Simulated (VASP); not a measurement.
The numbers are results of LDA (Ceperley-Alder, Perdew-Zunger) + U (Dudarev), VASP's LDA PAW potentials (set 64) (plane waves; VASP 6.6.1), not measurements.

A VASP calculation is set up with these files.

**KPOINTS**
```
Automatic mesh
0
Gamma
3 3 3
0 0 0
```

### POSCAR
```
Mn(GaS2)2
1
   -2.7263550000     2.7263550000     5.1436300000
    2.7263550000    -2.7263550000     5.1436300000
    2.7263550000     2.7263550000    -5.1436300000
Mn Ga S
1 2 4
Direct
  0.2500000000   0.7500000000   0.5000000000
  0.7500000000   0.2500000000   0.5000000000
  0.5000000000   0.5000000000   0.0000000000
  0.3792300000   0.8791800000   0.0205100000
  0.1208200000   0.1413300000   0.5000500000
  0.8586700000   0.3587200000   0.9794900000
  0.6412800000   0.6207700000   0.4999500000
```

### INCAR
```
ALGO=Normal
EDIFF=1E-6
ENCUT=300
ISIF=2
ISMEAR=-1
ISPIN=2
LASPH=.True.
LCHARG=.False.
LDAU=.True.
LDAUJ=0 0 0
LDAUL=2 -1 -1
LDAUTYPE=2
LDAUU=7.0 0 0
LMAXMIX=4
LORBIT=11
LREAL=.False.
LWAVE=.False.
NELM=100
PREC=Accurate
SIGMA=0.01
SYSTEM=Mn(GaS2)2
```

POTCAR, in this order: Mn_pv Ga_d S (LDA.64 set). Program: vasp_std. The INCAR's line for the spin-polarised start is left out here.

The resulting files:

### OUTCAR
```
 ion  position               nearest neighbor table
   1  0.250  0.750  0.500-   6 2.42   5 2.42   7 2.42   4 2.42
   2  0.750  0.250  0.500-   6 2.29   5 2.29   4 2.29   7 2.29
   3  0.500  0.500  0.000-   4 2.28   7 2.28   5 2.28   6 2.28
   4  0.379  0.879  0.021-   3 2.28   2 2.29   1 2.42
   5  0.121  0.141  0.500-   3 2.28   2 2.29   1 2.42
   6  0.859  0.359  0.979-   3 2.28   2 2.29   1 2.42
   7  0.641  0.621  0.500-   3 2.28   2 2.29   1 2.42
  LATTYP: Found a body centered tetragonal cell.
 ALAT       =     5.4527100000
 C/A-ratio  =     1.8866325185
 Subroutine PRICEL returns:
 Original cell was already a primitive cell.
 Subroutine GETGRP returns: Found  4 space group operations
The static configuration has the point symmetry S_4 .
The dynamic configuration has the point symmetry S_4 .
The overall configuration has the point symmetry S_4 .
 Subroutine INISYM returns: Found  4 space group operations
 Subroutine IBZKPT returns following result:
 Found      6 irreducible k-points:

 Following reciprocal coordinates:
            Coordinates               Weight
  0.000000  0.000000  0.000000      1.000000
  0.333333  0.000000  0.000000      8.000000
  0.333333  0.333333  0.000000      8.000000
 -0.333333  0.333333  0.000000      4.000000
 -0.333333  0.333333  0.333333      4.000000
 -0.333333 -0.333333  0.333333      2.000000
   k-points           NKPTS =      6   k-points in BZ     NKDIM =      6   number of bands    NBANDS=     39
   number of dos      NEDOS =    301   number of ions     NIONS =      7
   total plane-waves  NPLWV =  46656
   dimension x,y,z NGX =    36 NGY =   36 NGZ =   36
   dimension x,y,z NGXF=    72 NGYF=   72 NGZF=   72
   ions per type =               1   2   4
   PREC   = accura    normal or accurate (medium, high low for compatibility)
   ISTART =      0    job   : 0-new  1-cont  2-samecut
   ICHARG =      2    charge: 1-file 2-atom 10-const
   ISPIN  =      2    spin polarized calculation?
   LNONCOLLINEAR =      F non collinear calculations
   LSORBIT =      F    spin-orbit coupling
   INIWAV =      1    electr: 0-lowe 1-rand  2-diag
   ENCUT  =  300.0 eV  22.05 Ry    4.70 a.u.   9.08  9.08  9.08*2*pi/ulx,y,z
   NELM   =    100;   NELMIN=  2; NELMDL= -5     # of ELM steps
   EDIFF  = 0.1E-05   stopping-criterion for ELM
   LREAL  =      F    real-space projection
   NLSPLINE    = F    spline interpolate recip. space projectors
   LMAXMIX     =    4 max onsite mixed and CHGCAR
   VOSKOWN=      0    Vosko Wilk Nusair interpolation
   EDIFFG = 0.1E-04   stopping-criterion for IOM
   NSW    =      0    number of steps for IOM
   NBLOCK =      1;   KBLOCK =      1    inner block; outer block
   IBRION =     -1    ionic relax: 0-MD 1-quasi-New 2-CG
   NFREE  =      0    steps in history (QN), initial steepest desc. (CG)
   ISIF   =      2    stress and relaxation
   ISYM   =      2    0-nonsym 1-usesym 2-fastsym
   TEIN   =    0.0    initial temperature
   TEBEG  =    0.0;   TEEND  =   0.0 temperature during run
   SMASS  =  -3.00    Nose mass-parameter (am)
   PSTRESS=    0.0 pullay stress
   NELECT =      63.0000    total number of electrons
   EFERMI =   0.00;   METHOD = LEGACY
   ISMEAR =    -1;   SIGMA  =   0.01  broadening in eV -4-tet -1-fermi 0-gaus
   IALGO  =     38    algorithm
   LDIAG  =      T    sub-space diagonalisation (order eigenvalues)
   IMIX   =      4    mixing-type and parameters
     AMIX     =   0.40;   BMIX     =  1.00
     AMIX_MAG =   1.60;   BMIX_MAG =  1.00
     AMIN     =   0.10
 LDA+U is selected, type is set to LDAUTYPE =  2
   angular momentum for each species LDAUL =     2   -1   -1
   U (eV)           for each species LDAUU =   7.0  0.0  0.0
   J (eV)           for each species LDAUJ =   0.0  0.0  0.0
   GGA     = CA    functional components
   VOSKOWN =     0    Vosko Wilk Nusair interpolation
...
```

**OSZICAR**
```
       N       E                     dE             d eps       ncg     rms          rms(c)
DAV:   1     0.500986950719E+03    0.50099E+03   -0.22689E+04  1060   0.146E+03
DAV:   2     0.366311546365E+02   -0.46436E+03   -0.43826E+03  1017   0.449E+02
DAV:   3    -0.334084651215E+02   -0.70040E+02   -0.68876E+02  1124   0.144E+02
DAV:   4    -0.369152388176E+02   -0.35068E+01   -0.34944E+01  1251   0.360E+01
DAV:   5    -0.370002133586E+02   -0.84975E-01   -0.84908E-01  1118   0.528E+00    0.154E+01
DAV:   6    -0.371113888479E+02   -0.11118E+00   -0.17554E+01  1055   0.442E+01    0.162E+01
DAV:   7    -0.376407198983E+02   -0.52933E+00   -0.32504E+00  1110   0.111E+01    0.916E+00
DAV:   8    -0.376539032128E+02   -0.13183E-01   -0.33754E-01  1148   0.391E+00    0.488E+00
DAV:   9    -0.376346717310E+02    0.19231E-01   -0.39569E-02  1195   0.136E+00    0.738E-01
DAV:  10    -0.376339113503E+02    0.76038E-03   -0.15539E-02  1124   0.106E+00    0.362E-01
DAV:  11    -0.376349135133E+02   -0.10022E-02   -0.13701E-03  1123   0.431E-01    0.175E-01
DAV:  12    -0.376349823106E+02   -0.68797E-04   -0.62136E-04  1195   0.199E-01    0.836E-02
DAV:  13    -0.376349908629E+02   -0.85523E-05   -0.52735E-05  1266   0.961E-02    0.358E-02
DAV:  14    -0.376349939159E+02   -0.30530E-05   -0.15410E-05  1307   0.345E-02    0.145E-02
DAV:  15    -0.376349943972E+02   -0.48131E-06   -0.62211E-06  1065   0.195E-02
   1 F= -.37634994E+02 E0= -.37634994E+02  d E =-.108860E-14  mag=     5.0000
```

**OUTCAR**
```
------------------------ aborting loop because EDIFF is reached ----------------------------------------
  FORCE on cell =-STRESS in cart. coord.  units (eV):
  Direction    XX          YY          ZZ          XY          YZ          ZX
  --------------------------------------------------------------------------------------
  Total       -1.4237480     -1.4237480     -1.6648527     -0.0000000      0.0000000      0.0000000
  in kB      -14.9158905    -14.9158905    -17.4418229     -0.0000004      0.0000000      0.0000000
  external PRESSURE =     -15.7578680 kB  Pullay stress =       0.0000000 kB
  volume of cell :      152.93
      direct lattice vectors                 reciprocal lattice vectors
    -2.726355000  2.726355000  5.143630000     0.000000000  0.183395046  0.097207614
     2.726355000 -2.726355000  5.143630000     0.183395046  0.000000000  0.097207614
     2.726355000  2.726355000 -5.143630000     0.183395046  0.183395046  0.000000000
 POSITION                                       TOTAL-FORCE (eV/Angst)
 -----------------------------------------------------------------------------------
      2.72635      0.00000      2.57181         0.000000      0.000000     -0.000000
      0.00000      2.72635      2.57181         0.000000      0.000000     -0.000000
      0.00000      0.00000      5.14363         0.000000      0.000000     -0.000000
      1.41896     -1.30712      6.36730         0.183221      0.255054     -0.192461
      1.41923      1.30740     -1.22367         0.255054     -0.183221      0.192461
      1.30740      4.03348      1.22367        -0.183221     -0.255054     -0.192461
      1.30712      1.41896      3.91996        -0.255054      0.183221      0.192461
 -----------------------------------------------------------------------------------
    total drift:                               -0.000029     -0.000030     -0.000033
  FREE ENERGIE OF THE ION-ELECTRON SYSTEM (eV)
  ---------------------------------------------------
  free  energy   TOTEN  =       -37.6349943972 eV

  energy  without entropy=      -37.6349943972  energy(sigma->0) =      -37.63499440

 total charge

# of ion       s       p       d       tot
------------------------------------------
    1        0.281   6.229   4.881  11.391
    2        0.832   0.793  10.061  11.687
    3        0.834   0.803  10.064  11.701
    4        1.333   2.407   0.000   3.740
    5        1.333   2.407   0.000   3.740
    6        1.333   2.407   0.000   3.740
    7        1.333   2.407   0.000   3.740
--------------------------------------------------
tot          7.277  17.455  25.006  49.739

 magnetization (x)

# of ion       s       p       d       tot
------------------------------------------
    1        0.030   0.045   4.516   4.591
    2        0.007   0.010   0.003   0.019
    3        0.007   0.009   0.003   0.018
    4        0.002   0.002   0.000   0.004
    5        0.002   0.002   0.000   0.004
    6        0.002   0.002   0.000   0.004
    7        0.002   0.002   0.000   0.004
--------------------------------------------------
tot          0.050   0.073   4.521   4.644
```
(Selected blocks of OUTCAR.)

File OUTCAR:
```
 val. band max:        2.8736228948   @ k =   0.0000   0.0000   0.0000

 cond. band min:       5.0871693292   @ k =   0.0000   0.0000   0.0000


 Fermi energy:         3.1736678948

 spin component 1

 k-point     1 :       0.0000    0.0000    0.0000
  band No.  band energies     occupation
      1     -46.4155      1.00000
      2     -46.3631      1.00000
      3     -46.3631      1.00000
      4     -11.6536      1.00000
      5     -11.6510      1.00000
      6     -11.6510      1.00000
      7     -11.4764      1.00000
      8     -11.4527      1.00000
      9     -11.4527      1.00000
     10     -11.4002      1.00000
     11     -11.3965      1.00000
     12     -11.3749      1.00000
     13     -11.3535      1.00000
     14     -10.4078      1.00000
     15      -8.4682      1.00000
     16      -8.4682      1.00000
     17      -8.3790      1.00000
     18      -4.0128      1.00000
     19      -2.4662      1.00000
     20      -2.3322      1.00000
     21      -2.3322      1.00000
     22      -2.2771      1.00000
     23      -2.0485      1.00000
     24      -1.8990      1.00000
     25      -0.5781      1.00000
     26      -0.5781      1.00000
     27      -0.4212      1.00000
     28       0.2042      1.00000
     29       0.4729      1.00000
     30       1.1502      1.00000
     31       1.1502      1.00000
     32       2.8236      1.00000
     33       2.8236      1.00000
     34       2.8736      1.00000
     35       5.0872      0.00000
     36       5.9709      0.00000
     37       6.6024      0.00000
     38       8.3762      0.00000
     39       8.3762      0.00000

 k-point     2 :       0.3333    0.0000    0.0000
  band No.  band energies     occupation
      1     -46.4156      1.00000
      2     -46.3631      1.00000
      3     -46.3630      1.00000
      4     -11.6628      1.00000
      5     -11.6562      1.00000
      6     -11.6284      1.00000
      7     -11.5106      1.00000
...
```

At this cut-off the stress carries a Pulay error, which pulls relaxed volumes low. The run has a spin-polarised start. Other spin orders were not tried in this run.

The structure comes from a computed database's Ga2MnS4 entry (I-4); how it stands against other phases isn't given here. The cell was not relaxed at this level. The k-mesh is coarse (spacing up to 0.54 per Å, 2π included), so the numbers may not be converged in it. The run is one of a series of settings (LDAU = .TRUE., LDAUJ = 0 0 0, LDAUL = 2 -1 -1, LDAUTYPE = 2, LDAUU = 7.0 0 0 against the base run), some of them coarse on purpose.
